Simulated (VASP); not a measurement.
Input:

```
MnSb
1.0
    1.98900    -3.44506     0.00000
    1.98900     3.44506     0.00000
    0.00000     0.00000     5.43794
Mn Sb
2 2
Direct
  0.00000   0.00000   0.50000
  0.00000   0.00000   0.00000
  0.33333   0.66667   0.25000
  0.66667   0.33333   0.75000
```
Starting moments (μB, in the order of the record's atoms Mn Mn Sb Sb): 2.8 2.8 -0.1 -0.1.

The numbers are results of PBEsol GGA, VASP's PBE PAW potentials (set 64) (plane waves; VASP 6.6.1), not measurements. Numerical set-up: 480 eV cut-off, 8×8×6 Γ-centred mesh, first-order Methfessel-Paxton smearing of 0.10 eV, potentials Mn_pv Sb.

This cell is itself under about 0.3 GPa at this level, so it is slightly compressed. Other phases were not tried.

### Question
The cell is relaxed at 2 GPa. What happens?

### Answer
The volume per atom goes from 18.63 to 18.29 Å³ (-1.8 %), and the cell becomes a = 3.953 Å, b = 3.953 Å, c = 5.405 Å, α = 90.00°, β = 90.00°, γ = 120.00°, space group P6_3/mmc.

### Question
The cell is relaxed at 15 GPa. What happens?

### Answer
The volume per atom goes from 18.63 to 15.61 Å³ (-16.2 %), and the cell becomes a = b = 3.9373 Å, c = 4.6494 Å, α = β = 90.00°, γ = 120.00°, space group P6_3/mmc. The Mn moments, 2.8 μB in the starting cell, vanish: the run ends non-magnetic, so the volume change includes the loss of the moments as well as plain compression.

Failed runs are left out, and for metals the shear rows, which the mesh's noise covers.

The compound is MnSb in the NiAs type structure. The starting cell and the one at 2 GPa are ferromagnetic, as the starting moments set them; at 15 GPa the moments are lost. Other spin orders were not tried.
